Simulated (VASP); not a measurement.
Calculation: PBE GGA, VASP's PBE PAW potentials (set 64) (plane waves; VASP 6.6.1).

The input files of a VASP run:

POSCAR:
```
SiTe2
1
    3.8004700000     0.0000000000     0.0000000000
   -1.9002350000     3.2913040000     0.0000000000
    0.0000000000     0.0000000000     7.0790900000
Si Te
1 2
Direct
  0.0000000000   0.0000000000   0.0000000000
  0.3333330000   0.6666670000   0.7734100000
  0.6666670000   0.3333330000   0.2265900000
```

**INCAR**
```
ALGO=Normal
EDIFF=1E-6
ENCUT=400
GGA=PE
ISIF=2
ISMEAR=0
LASPH=.True.
LCHARG=.False.
LMAXMIX=4
LREAL=.False.
LWAVE=.False.
NELECT=15.98
NELM=100
PREC=Accurate
SIGMA=0.05
SYSTEM=SiTe2
```

KPOINTS:
```
Automatic mesh
0
Gamma
8 8 4
0 0 0
```

POTCAR, in this order: Si Te (PBE.64 set). Program: vasp_std.

The resulting files:

### OSZICAR
```
       N       E                     dE             d eps       ncg     rms          rms(c)
DAV:   1     0.522670978224E+02    0.52267E+02   -0.46911E+03   840   0.784E+02
DAV:   2    -0.805963678254E+01   -0.60327E+02   -0.56245E+02  1128   0.136E+02
DAV:   3    -0.116696123770E+02   -0.36100E+01   -0.35321E+01  1072   0.372E+01
DAV:   4    -0.117497343311E+02   -0.80122E-01   -0.79865E-01  1116   0.662E+00
DAV:   5    -0.117511720158E+02   -0.14377E-02   -0.14373E-02  1064   0.834E-01    0.904E+00
DAV:   6    -0.116944585470E+02    0.56713E-01   -0.80722E-02   920   0.199E+00    0.484E+00
DAV:   7    -0.116815371519E+02    0.12921E-01   -0.46713E-02  1020   0.144E+00    0.876E-01
DAV:   8    -0.116817754877E+02   -0.23834E-03   -0.53785E-03   972   0.540E-01    0.310E-01
DAV:   9    -0.116818766486E+02   -0.10116E-03   -0.46270E-04  1056   0.157E-01    0.105E-01
DAV:  10    -0.116818904326E+02   -0.13784E-04   -0.86183E-05   968   0.604E-02    0.163E-02
DAV:  11    -0.116818935878E+02   -0.31552E-05   -0.12771E-05  1032   0.241E-02    0.132E-02
DAV:  12    -0.116818946209E+02   -0.10331E-05   -0.27674E-06   896   0.120E-02    0.492E-03
DAV:  13    -0.116818952445E+02   -0.62357E-06   -0.66348E-07   648   0.591E-03
   1 F= -.11681895E+02 E0= -.11680523E+02  d E =-.274495E-02
```

**OUTCAR**
```
------------------------ aborting loop because EDIFF is reached ----------------------------------------
  FORCE on cell =-STRESS in cart. coord.  units (eV):
  Direction    XX          YY          ZZ          XY          YZ          ZX
  --------------------------------------------------------------------------------------
  Total       -0.1980056     -0.1980057      0.7871787     -0.0000000     -0.0000000      0.0000000
  in kB       -3.5826586     -3.5826595     14.2429901     -0.0000000     -0.0000000      0.0000000
  external PRESSURE =       2.3592240 kB  Pullay stress =       0.0000000 kB
  volume of cell :       88.55
      direct lattice vectors                 reciprocal lattice vectors
     3.800470000  0.000000000  0.000000000     0.263125350  0.151915472  0.000000000
    -1.900235000  3.291304000  0.000000000     0.000000000  0.303830944  0.000000000
     0.000000000  0.000000000  7.079090000     0.000000000  0.000000000  0.141261094
 POSITION                                       TOTAL-FORCE (eV/Angst)
 -----------------------------------------------------------------------------------
      0.00000      0.00000      0.00000        -0.000000      0.000000      0.000000
     -0.00000      2.19420      5.47504         0.000000     -0.000000     -0.264364
      1.90024      1.09710      1.60405        -0.000000      0.000000      0.264364
 -----------------------------------------------------------------------------------
    total drift:                                0.000000     -0.000000      0.000000
  FREE ENERGIE OF THE ION-ELECTRON SYSTEM (eV)
  ---------------------------------------------------
  free  energy   TOTEN  =       -11.6818952445 eV

  energy  without entropy=      -11.6791502983  energy(sigma->0) =      -11.68052277
```
(Selected blocks of OUTCAR.)

The cell is charged, with a uniform compensating background.

The structure comes from a computed database's SiTe2 entry (P-3m1); how it stands against other phases isn't given here. The cell was not relaxed at this level. The run is one of a series of settings (ISMEAR = 0, NELECT = 15.98, SIGMA = 0.05 against the base run), some of them coarse on purpose.
